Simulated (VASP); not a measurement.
# TiGe (F-43m) in VASP: a series of runs

The runs below take TiGe through single point, relaxation of cell and atoms, with LDA.

All numbers are computed with VASP 6.6.1; they aren't measurements. Logs are shortened: lines on timing, memory, paths and dates and some standing lists are left out, and cuts for length are marked.

## Step 1: The structure

The structure is cubic, space group F-43m (No. 216). The conventional cell has a = 5.696 Å, b = 5.696 Å, c = 5.696 Å, α = 90.00°, β = 90.00°, γ = 90.00°. Around Ti (site symmetry -43m) lie 4 Ge at 2.47 Å. Ge (site symmetry -43m) is surrounded by 4 Ti at 2.47 Å.

The cell comes from a database or a generator and needn't be the stable form of this composition.

## Step 2: Single point, LDA

The input, INCAR:

```
SYSTEM = TiGe
  PREC = Accurate
  ENCUT = 520
  EDIFF = 1E-6
  ISMEAR = 0
  SIGMA = 0.01
  LREAL = .FALSE.
  LASPH = .TRUE.
  NELM = 100
  ALGO = Fast
  ISIF = 2
  LWAVE = .FALSE.
  LCHARG = .FALSE.
  NBANDS = 20
```

The input, KPOINTS:

```
Automatic mesh
0
G
  12 12 12
  0 0 0
```

The input, POSCAR:

```
TiGe
1.0
    0.0000000000      2.8481984387      2.8481984387
    2.8481984387      0.0000000000      2.8481984387
    2.8481984387      2.8481984387      0.0000000000
Ti Ge
1 1
Direct
    0.0000000000      0.0000000000      0.0000000000
    0.2500000000      0.2500000000      0.2500000000
```

Potentials or basis: VASP PAW LDA potentials, release 64 (Ti_sv, Ge_d).

Run with:

```
cat potpaw_LDA.64/Ti_sv/POTCAR potpaw_LDA.64/Ge_d/POTCAR > POTCAR
mpirun -np 1 vasp_std > vasp.out
```

OUTCAR:

```text
SYSTEM = TiGe
   PREC = Accurate
   ENCUT = 520
   EDIFF = 1E-6
   ISMEAR = 0
   LREAL = .FALSE.
   LASPH = .TRUE.
   NELM = 100
   ISIF = 2

 ion  position               nearest neighbor table
   1  0.000  0.000  0.000-   2 2.47   2 2.47   2 2.47   2 2.47
   2  0.250  0.250  0.250-   1 2.47   1 2.47   1 2.47   1 2.47

  LATTYP: Found a face centered cubic cell.
 ALAT       =     5.6963968774

  Lattice vectors:

 A1 = (   0.0000000000,   2.8481984387,   2.8481984387)
 A2 = (   2.8481984387,   0.0000000000,   2.8481984387)
 A3 = (   2.8481984387,   2.8481984387,   0.0000000000)

Analysis of symmetry for initial positions (statically):
=====================================================================
 Subroutine PRICEL returns:
 Original cell was already a primitive cell.

 Routine SETGRP: Setting up the symmetry group for a
 face centered cubic supercell.

 Subroutine GETGRP returns: Found 24 space group operations
 (whereof 24 operations were pure point group operations)
 out of a pool of 48 trial point group operations.

The static configuration has the point symmetry T_d .

Analysis of symmetry for dynamics (positions and initial velocities):
=====================================================================
 Subroutine PRICEL returns:
 Original cell was already a primitive cell.

 Routine SETGRP: Setting up the symmetry group for a
 face centered cubic supercell.

 Subroutine GETGRP returns: Found 24 space group operations
 (whereof 24 operations were pure point group operations)
 out of a pool of 48 trial point group operations.

The dynamic configuration has the point symmetry T_d .

 Subroutine INISYM returns: Found 24 space group operations
 (whereof 24 operations are pure point group operations),
 and found     1 'primitive' translations

----------------------------------------------------------------------------------------

                                     Primitive cell

  volume of cell :      46.2105

  direct lattice vectors                    reciprocal lattice vectors
     0.000000000  2.848198439  2.848198439    -0.175549566  0.175549566  0.175549566
     2.848198439  0.000000000  2.848198439     0.175549566 -0.175549566  0.175549566
     2.848198439  2.848198439  0.000000000     0.175549566  0.175549566 -0.175549566

  length of vectors
     4.027960860  4.027960860  4.027960860     0.304060768  0.304060768  0.304060768

  position of ions in fractional coordinates (direct lattice)
     0.000000000  0.000000000  0.000000000
     0.250000000  0.250000000  0.250000000

  ion indices of the primitive-cell ions
   primitive index   ion index
                 1           1
                 2           2

----------------------------------------------------------------------------------------

 KPOINTS: Automatic mesh

Automatic generation of k-mesh.
 Grid dimensions read from file:
 generate k-points for:   12   12   12

 Generating k-lattice:

  Cartesian coordinates                     Fractional coordinates (reciprocal lattice)
    -0.014629131  0.014629131  0.014629131     0.083333333  0.000000000  0.000000000
     0.014629131 -0.014629131  0.014629131     0.000000000  0.083333333  0.000000000
     0.014629131  0.014629131 -0.014629131     0.000000000  0.000000000  0.083333333

  Length of vectors
     0.025338397  0.025338397  0.025338397

  Shift w.r.t. Gamma in fractional coordinates (k-lattice)
     0.000000000  0.000000000  0.000000000

 Subroutine IBZKPT returns following result:
 ===========================================

 Found     72 irreducible k-points:

 Following reciprocal coordinates:
            Coordinates               Weight
  0.000000  0.000000  0.000000      1.000000
  0.083333  0.000000  0.000000      8.000000
  0.166667  0.000000  0.000000      8.000000
  0.250000  0.000000  0.000000      8.000000
  0.333333  0.000000  0.000000      8.000000
  0.416667  0.000000  0.000000      8.000000
[... 16 lines left out ...]
  0.500000  0.166667  0.000000     24.000000
 -0.416667  0.166667  0.000000     24.000000
 [... further k-points ...]
   k-points           NKPTS =     72   k-points in BZ     NKDIM =     72   number of bands    NBANDS=     20
   number of dos      NEDOS =    301   number of ions     NIONS =      2
   total plane-waves  NPLWV =  27000
   dimension x,y,z NGX =    30 NGY =   30 NGZ =   30
   dimension x,y,z NGXF=    60 NGYF=   60 NGZF=   60
   ions per type =               1   1
   NGX,Y,Z   is equivalent  to a cutoff of  12.38, 12.38, 12.38 a.u.
   NGXF,Y,Z  is equivalent  to a cutoff of  24.76, 24.76, 24.76 a.u.
 SYSTEM =  TiGe
   PREC   = accura    normal or accurate (medium, high low for compatibility)
   ISTART =      0    job   : 0-new  1-cont  2-samecut
   ICHARG =      2    charge: 1-file 2-atom 10-const
   ISPIN  =      1    spin polarized calculation?
   LNONCOLLINEAR =      F non collinear calculations
   LSORBIT =      F    spin-orbit coupling
   LASPH  =      T    aspherical Exc in radial PAW
   ENCUT  =  520.0 eV  38.22 Ry    6.18 a.u.   7.49  7.49  7.49*2*pi/ulx,y,z
   NELM   =    100;   NELMIN=  2; NELMDL= -5     # of ELM steps
   EDIFF  = 0.1E-05   stopping-criterion for ELM
   LREAL  =      F    real-space projection
   EDIFFG = 0.1E-04   stopping-criterion for IOM
   NSW    =      0    number of steps for IOM
   IBRION =     -1    ionic relax: 0-MD 1-quasi-New 2-CG
   NFREE  =      0    steps in history (QN), initial steepest desc. (CG)
   ISIF   =      2    stress and relaxation
   ISYM   =      2    0-nonsym 1-usesym 2-fastsym
   POTIM  = 0.5000    time-step for ionic-motion
   TEBEG  =    0.0;   TEEND  =   0.0 temperature during run
   PSTRESS=    0.0 pullay stress
   NELECT =      26.0000    total number of electrons
   NUPDOWN=      -1.0000    fix difference up-down
   EMIN   =  10.00;   EMAX   =-10.00  energy-range for DOS
   EFERMI =   0.00;   METHOD = LEGACY
   ISMEAR =     0;   SIGMA  =   0.01  broadening in eV -4-tet -1-fermi 0-gaus
   EFERMI_NEDOS =   21; number of points for ismear=-14 and -15
   IALGO  =     68    algorithm
   IMIX   =      4    mixing-type and parameters
     AMIX     =   0.40;   BMIX     =  1.00
     AMIX_MAG =   1.60;   BMIX_MAG =  1.00
  volume/ion in A,a.u.               =      23.11       155.92
  Fermi-wavevector in a.u.,A,eV,Ry     =   1.351509  2.553982 24.852094  1.826577
  Thomas-Fermi vector in A             =   2.478925
   LORBIT       =      0    0 simple, 1 ext, 2 COOP (PROOUT), +10 PAW based schemes
   GGA     = CA    functional components
   LHFCALC =     F    Hartree Fock is set to
   AEXX    =    0.0000 exact exchange contribution
   IVDW    =     0    specifies the selected vdW correction
   LEPSILON=     F    determine dielectric tensor
   LRPA    =     F    only Hartree local field effects (RPA)
 non-spin polarized calculation
 RMM-DIIS sequential band-by-band and
 Gauss-broadening in eV      SIGMA  =   0.01
  energy-cutoff  :      520.00
  volume of cell :       46.21
 maximum number of plane-waves:      1267
 NGX is ok and might be reduce to    30
   NGX = 15   NGY = 15   NGZ = 15

 number of electron      26.0000001 magnetization

 Free energy of the ion-electron system (eV)
  ---------------------------------------------------
  ext. energy  EPLUGINS =         0.00000000
  ---------------------------------------------------
  free energy    TOTEN  =       -12.78651802 eV

  energy without entropy =      -12.78651802  energy(sigma->0) =      -12.78651802

 E-fermi :   4.0999     XC(G=0): -10.1836

 val. band max:        4.0530333871   @ k =   0.5000   0.5000   0.0000
 cond. band min:       4.1510091047   @ k =   0.5000   0.5000   0.0000
 fundamental gap:      0.0979757175
 Fermi energy:         4.0998801240

 k-point     1 :       0.0000    0.0000    0.0000
  band No.  band energies     occupation
      1     -52.1991      2.00000
      2     -28.8477      2.00000
      3     -28.8477      2.00000
      4     -28.8477      2.00000
      5     -19.1085      2.00000
      6     -19.1085      2.00000
[... 12 lines left out ...]
     19      10.6558      0.00000
     20      12.6578      0.00000

 k-point     2 :       0.0833    0.0000    0.0000
  band No.  band energies     occupation
      1     -52.1990      2.00000
      2     -28.8493      2.00000
      3     -28.8479      2.00000
      4     -28.8479      2.00000
      5     -19.1093      2.00000
      6     -19.1088      2.00000
[... 12 lines left out ...]
     19      10.4716      0.00000
     20      12.8505      0.00000

 k-point     3 :       0.1667    0.0000    0.0000
  band No.  band energies     occupation
      1     -52.1987      2.00000
      2     -28.8536      2.00000
      3     -28.8485      2.00000
      4     -28.8485      2.00000
      5     -19.1115      2.00000
      6     -19.1095      2.00000
[... 12 lines left out ...]
     19      10.3429      0.00000
     20      12.9920      0.00000

 k-point     4 :       0.2500    0.0000    0.0000
  band No.  band energies     occupation
      1     -52.1982      2.00000
      2     -28.8595      2.00000
      3     -28.8492      2.00000
      4     -28.8492      2.00000
      5     -19.1145      2.00000
      6     -19.1102      2.00000
[... 12 lines left out ...]
     19      10.5669      0.00000
     20      13.2107      0.00000

 k-point     5 :       0.3333    0.0000    0.0000
  band No.  band energies     occupation
      1     -52.1978      2.00000
      2     -28.8653      2.00000
      3     -28.8499      2.00000
      4     -28.8499      2.00000
      5     -19.1175      2.00000
      6     -19.1106      2.00000
[... 12 lines left out ...]
     19      10.5945      0.00000
     20      13.6697      0.00000

 k-point     6 :       0.4167    0.0000    0.0000
  band No.  band energies     occupation
      1     -52.1975      2.00000
      2     -28.8696      2.00000
      3     -28.8505      2.00000
      4     -28.8505      2.00000
      5     -19.1197      2.00000
      6     -19.1108      2.00000
[... 12 lines left out ...]
     19      10.5147      0.00000
     20      13.4599      0.00000

 k-point     7 :       0.5000    0.0000    0.0000
  band No.  band energies     occupation
      1     -52.1974      2.00000
      2     -28.8711      2.00000
      3     -28.8507      2.00000
      4     -28.8507      2.00000
      5     -19.1205      2.00000
      6     -19.1108      2.00000
[... 12 lines left out ...]
     19      10.4727      0.00000
     20      13.4277      0.00000
[... 277 lines left out ...]
 k-point    20 :       0.2500    0.1667    0.0000
  band No.  band energies     occupation
      1     -52.1982      2.00000
      2     -28.8576      2.00000
      3     -28.8505      2.00000
      4     -28.8505      2.00000
      5     -19.1150      2.00000
      6     -19.1102      2.00000
[... 12 lines left out ...]
     19      10.8636      0.00000
     20      12.2142      0.00000

 k-point    21 :       0.3333    0.1667    0.0000
  band No.  band energies     occupation
      1     -52.1978      2.00000
      2     -28.8623      2.00000
      3     -28.8516      2.00000
      4     -28.8513      2.00000
      5     -19.1169      2.00000
      6     -19.1116      2.00000
[... 12 lines left out ...]
     19      11.0917      0.00000
     20      12.7331      0.00000

 k-point    22 :       0.4167    0.1667    0.0000
  band No.  band energies     occupation
      1     -52.1975      2.00000
      2     -28.8664      2.00000
      3     -28.8530      2.00000
      4     -28.8518      2.00000
      5     -19.1186      2.00000
      6     -19.1128      2.00000
[... 12 lines left out ...]
     19      11.0771      0.00000
     20      13.2830      0.00000

 k-point    23 :       0.5000    0.1667    0.0000
  band No.  band energies     occupation
      1     -52.1972      2.00000
      2     -28.8688      2.00000
      3     -28.8542      2.00000
      4     -28.8518      2.00000
      5     -19.1197      2.00000
      6     -19.1133      2.00000
[... 12 lines left out ...]
     19      11.0125      0.00000
     20      13.3721      0.00000

 k-point    24 :      -0.4167    0.1667    0.0000
  band No.  band energies     occupation
      1     -52.1972      2.00000
      2     -28.8690      2.00000
      3     -28.8549      2.00000
      4     -28.8514      2.00000
      5     -19.1197      2.00000
      6     -19.1133      2.00000
[... 12 lines left out ...]
     19      11.0513      0.00000
     20      13.3277      0.00000

 [... further k-points ...]

------------------------ aborting loop because EDIFF is reached ----------------------------------------

  FORCE on cell =-STRESS in cart. coord.  units (eV):
  Direction    XX          YY          ZZ          XY          YZ          ZX
  --------------------------------------------------------------------------------------
  -------------------------------------------------------------------------------------
  Total        0.0243234      0.0243234      0.0243234     -0.0000000      0.0000000      0.0000000
  in kB        0.8433238      0.8433238      0.8433238     -0.0000000      0.0000000      0.0000000
  external PRESSURE =       0.8433238 kB  Pullay stress =       0.0000000 kB

 VOLUME and BASIS-vectors are now :
 -----------------------------------------------------------------------------
  energy-cutoff  :      520.00
  volume of cell :       46.21
      direct lattice vectors                 reciprocal lattice vectors
     0.000000000  2.848198439  2.848198439    -0.175549566  0.175549566  0.175549566
     2.848198439  0.000000000  2.848198439     0.175549566 -0.175549566  0.175549566
     2.848198439  2.848198439  0.000000000     0.175549566  0.175549566 -0.175549566

 POSITION                                       TOTAL-FORCE (eV/Angst)
 -----------------------------------------------------------------------------------
      0.00000      0.00000      0.00000         0.000000     -0.000000      0.000000
      1.42410      1.42410      1.42410        -0.000000      0.000000     -0.000000
 -----------------------------------------------------------------------------------
    total drift:                               -0.000001     -0.000001     -0.000001

  FREE ENERGIE OF THE ION-ELECTRON SYSTEM (eV)
  ---------------------------------------------------
  free  energy   TOTEN  =       -12.7865180199 eV

  energy  without entropy=      -12.7865180199  energy(sigma->0) =      -12.78651802
```

It took 2 min on 1 thread of AMD EPYC 9R14 (Zen 4), shared host; peak memory 0.16 GiB.

What came out:

```
Free energy            : -12.7865 eV
Pressure               : 0.1 GPa
Band gap on the k mesh : 0.10 eV, direct
```

## Step 3: Relaxation of cell and atoms, LDA

This run uses another cell than the first one, of 23.17 Å³/atom, 1.003 times its volume.

The input, INCAR:

```
ALGO = Normal ; EDIFF = 1E-7
EDIFFG = -0.005 ; ENCUT = 600
GGA = CA ; IBRION = 2
ISIF = 3 ; ISMEAR = 0
LASPH = True ; LCHARG = False
LREAL = False ; LWAVE = False
NELM = 100 ; NSW = 100
PREC = Accurate ; SIGMA = 0.01
```

The input, KPOINTS:

```
k-points
0
Gamma
  12 12 12
```

The input, POSCAR:

```
TiGe
1.0
    0.0000000000      2.8507737966      2.8507737966
    2.8507737966      0.0000000000      2.8507737966
    2.8507737966      2.8507737966      0.0000000000
Ti Ge
1 1
Direct
    0.0000000000      0.0000000000      0.0000000000
    0.2500000000      0.2500000000      0.2500000000
```

Potentials or basis: VASP PAW LDA potentials, release 64 (Ti_sv, Ge_d).

Run with:

```
cat potpaw_LDA.64/Ti_sv/POTCAR potpaw_LDA.64/Ge_d/POTCAR > POTCAR
mpirun -np 1 vasp_std > vasp.out
```

Wall time 37 s (1 thread of AMD EPYC 9R14 (Zen 4), shared host); peak memory 0.18 GiB.

It converged, with:

```yaml
Free_energy: -12.7865 eV
Pressure_after_relaxing: 0.0 GPa
Band_gap_on_the_k_mesh: 0.10 eV, direct
```

Final structure:
```xyz
2
Lattice="0.0000 2.8508 2.8508 2.8508 0.0000 2.8508 2.8508 2.8508 0.0000" Properties=species:S:1:pos:R:3 pbc="T T T"
Ti    0.0000    0.0000    0.0000
Ge    1.4254    1.4254    1.4254
```

Levels at points of the mesh, in eV from the valence-band top:
```
           k point  band 10  band 11  band 12  band 13  band 14  band 15  band 16  band 17
(0.00, 0.00, 0.00)    -8.91    -1.08    -1.08    -1.08     1.03     1.03     5.15     6.59
(0.50, 0.00, 0.00)    -7.52    -2.76    -0.80    -0.80     1.26     1.26     1.53     4.41
(0.50, 0.50, 0.00)    -7.03    -2.85     0.00     0.00     0.10     1.43     1.79     2.11
```

Caveat: the relaxation stopped at its first step, so nothing moved. A k mesh can miss the band edges.
